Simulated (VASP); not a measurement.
Level of theory: PBE GGA, VASP's PBE PAW potentials (set 64) (plane waves; VASP).

VASP input:

INCAR:
```
# general
SYSTEM  = Ho
PREC    = Accurate
ENCUT   = 480
LREAL   = .False.
LASPH   = .True.

# electronic loop
EDIFF   = 1E-7
NELM    = 100
ALGO    = Normal
LMAXMIX = 6

# smearing
ISMEAR  = 1
SIGMA   = 0.1

# functional
GGA     = PE

# ions
IBRION  = 2
NSW     = 40
ISIF    = 3
EDIFFG  = -0.01
PSTRESS = 150

# output
LWAVE   = .False.
LCHARG  = .False.
```

POSCAR:
```
Ho
1
    1.6464597412    -2.8517520075     0.0000000000
    1.6464597412     2.8517520075    -0.0000000000
    0.0000000000     0.0000000000     5.2257200769
Ho
2
Direct
  0.3333330000   0.6666670000   0.2500000000
  0.6666670000   0.3333330000   0.7500000000
```

File KPOINTS:
```
Automatic mesh
0
Gamma
12 12 6
0 0 0
```

POTCAR, in this order: Ho_3 (PBE.64 set). Program: vasp_std.

Output

OUTCAR:
```
 ion  position               nearest neighbor table
   1  0.333  0.667  0.250-   2 3.23   2 3.23   2 3.23   2 3.23   2 3.23   2 3.23
   2  0.667  0.333  0.750-   1 3.23   1 3.23   1 3.23   1 3.23   1 3.23   1 3.23
  LATTYP: Found a hexagonal cell.
 ALAT       =     3.2929195544
 C/A-ratio  =     1.5869564958
 Subroutine PRICEL returns:
 Original cell was already a primitive cell.
 Subroutine GETGRP returns: Found 24 space group operations
The static configuration has the point symmetry D_3d.
 The point group associated with its full space group is D_6h.
The dynamic configuration has the point symmetry D_3d.
 Subroutine INISYM returns: Found 24 space group operations
 Subroutine IBZKPT returns following result:
 Found     76 irreducible k-points:

 Following reciprocal coordinates:
            Coordinates               Weight
  0.000000  0.000000  0.000000      1.000000
  0.083333  0.000000  0.000000      6.000000
  0.166667  0.000000  0.000000      6.000000
  0.250000  0.000000  0.000000      6.000000
  0.333333  0.000000  0.000000      6.000000
  0.416667  0.000000  0.000000      6.000000
  0.500000  0.000000  0.000000      3.000000
  0.083333  0.083333  0.000000      6.000000
  0.166667  0.083333  0.000000     12.000000
  0.250000  0.083333  0.000000     12.000000
  0.333333  0.083333  0.000000     12.000000
  0.416667  0.083333  0.000000     12.000000
  0.166667  0.166667  0.000000      6.000000
  0.250000  0.166667  0.000000     12.000000
  0.333333  0.166667  0.000000     12.000000
  0.416667  0.166667  0.000000      6.000000
  0.250000  0.250000  0.000000      6.000000
  0.333333  0.250000  0.000000     12.000000
  0.333333  0.333333  0.000000      2.000000
  0.000000  0.000000  0.166667      2.000000
  0.083333  0.000000  0.166667     12.000000
  0.166667  0.000000  0.166667     12.000000
  0.250000  0.000000  0.166667     12.000000
  0.333333  0.000000  0.166667     12.000000
  0.416667  0.000000  0.166667     12.000000
  0.500000  0.000000  0.166667      6.000000
  0.083333  0.083333  0.166667     12.000000
  0.166667  0.083333  0.166667     24.000000
  0.250000  0.083333  0.166667     24.000000
  0.333333  0.083333  0.166667     24.000000
  0.416667  0.083333  0.166667     24.000000
  0.166667  0.166667  0.166667     12.000000
  0.250000  0.166667  0.166667     24.000000
  0.333333  0.166667  0.166667     24.000000
  0.416667  0.166667  0.166667     12.000000
  0.250000  0.250000  0.166667     12.000000
  0.333333  0.250000  0.166667     24.000000
  0.333333  0.333333  0.166667      4.000000
  0.000000  0.000000  0.333333      2.000000
  0.083333  0.000000  0.333333     12.000000
   k-points           NKPTS =     76   k-points in BZ     NKDIM =     76   number of bands    NBANDS=     13
   number of dos      NEDOS =    301   number of ions     NIONS =      2
   total plane-waves  NPLWV =  23040
   dimension x,y,z NGX =    24 NGY =   24 NGZ =   40
   dimension x,y,z NGXF=    48 NGYF=   48 NGZF=   80
   ions per type =               2
   PREC   = accura    normal or accurate (medium, high low for compatibility)
   ISTART =      0    job   : 0-new  1-cont  2-samecut
   ICHARG =      2    charge: 1-file 2-atom 10-const
   ISPIN  =      1    spin polarized calculation?
   LNONCOLLINEAR =      F non collinear calculations
   LSORBIT =      F    spin-orbit coupling
   INIWAV =      1    electr: 0-lowe 1-rand  2-diag
   ENCUT  =  480.0 eV  35.28 Ry    5.94 a.u.   5.88  5.88  9.34*2*pi/ulx,y,z
   NELM   =    100;   NELMIN=  2; NELMDL= -5     # of ELM steps
   EDIFF  = 0.1E-06   stopping-criterion for ELM
   LREAL  =      F    real-space projection
...
```

**OSZICAR**
```
       N       E                     dE             d eps       ncg     rms          rms(c)
DAV:   1     0.815175123692E+02    0.81518E+02   -0.80874E+03  2288   0.127E+03
DAV:   2    -0.364657836849E+01   -0.85164E+02   -0.83084E+02  2899   0.517E+02
DAV:   3    -0.820895863233E+01   -0.45624E+01   -0.42969E+01  3258   0.927E+01
DAV:   4    -0.842814730795E+01   -0.21919E+00   -0.19731E+00  3336   0.112E+01
DAV:   5    -0.843402073729E+01   -0.58734E-02   -0.56756E-02  3216   0.196E+00    0.281E+01
DAV:   6    -0.845893033338E+01   -0.24910E-01   -0.19145E-02  3314   0.207E+00    0.167E+01
DAV:   7    -0.847914719737E+01   -0.20217E-01   -0.36161E-02  3119   0.304E+00    0.417E-01
DAV:   8    -0.847895049480E+01    0.19670E-03   -0.19832E-03  2861   0.511E-01    0.753E-02
DAV:   9    -0.847896209668E+01   -0.11602E-04   -0.14019E-04  3319   0.149E-01    0.252E-02
DAV:  10    -0.847895668688E+01    0.54098E-05   -0.13035E-05  3297   0.388E-02    0.247E-02
DAV:  11    -0.847895698139E+01   -0.29451E-06   -0.65483E-07  2689   0.890E-03    0.221E-03
DAV:  12    -0.847895708724E+01   -0.10586E-06   -0.43061E-08  1703   0.342E-03    0.113E-03
DAV:  13    -0.847895708676E+01    0.48431E-09   -0.16002E-08  1603   0.396E-03
   1 F= -.38846535E+01 E0= -.38842107E+01  d E =-.388465E+01
```

OUTCAR:
```
------------------------ aborting loop because EDIFF is reached ----------------------------------------
  FORCE on cell =-STRESS in cart. coord.  units (eV):
  Direction    XX          YY          ZZ          XY          YZ          ZX
  --------------------------------------------------------------------------------------
  Total        4.5918150      4.5918153      4.5963999      0.0000000      0.0000000      0.0000000
  in kB      149.9187517    149.9187605    150.0684436      0.0000000      0.0000000      0.0000000
  external PRESSURE =      -0.0313481 kB  Pullay stress =     150.0000000 kB
  volume of cell :       49.07
      direct lattice vectors                 reciprocal lattice vectors
     1.646459741 -2.851752008  0.000000000     0.303681886 -0.175330814  0.000000000
     1.646459741  2.851752008  0.000000000     0.303681886  0.175330814  0.000000000
     0.000000000  0.000000000  5.225720077     0.000000000  0.000000000  0.191361188
 POSITION                                       TOTAL-FORCE (eV/Angst)
 -----------------------------------------------------------------------------------
      1.64646      0.95059      1.30643        -0.000000      0.000000      0.000000
      1.64646     -0.95059      3.91929         0.000000     -0.000000      0.000000
 -----------------------------------------------------------------------------------
    total drift:                                0.000000      0.000071     -0.000010
  FREE ENERGIE OF THE ION-ELECTRON SYSTEM (eV)
  ---------------------------------------------------
  free  energy   TOTEN  =        -8.4789570868 eV

  energy  without entropy=       -8.4776285986  energy(sigma->0) =       -8.47851426
  enthalpy is  TOTEN    =        -3.8846535310 eV   P V=        4.5943035558

 reached required accuracy - stopping structural energy minimisation
```
(Selected blocks of OUTCAR.)

The 4f electrons are frozen in the core of the lanthanide potential, so the 4f levels and their magnetism are missing from this metal.

The crystal is Ho in the hcp structure, its form at ambient pressure. Under pressure real Ho goes over to other close-packed stackings, which were not tried here. It was relaxed first under an external pressure of 15 GPa.
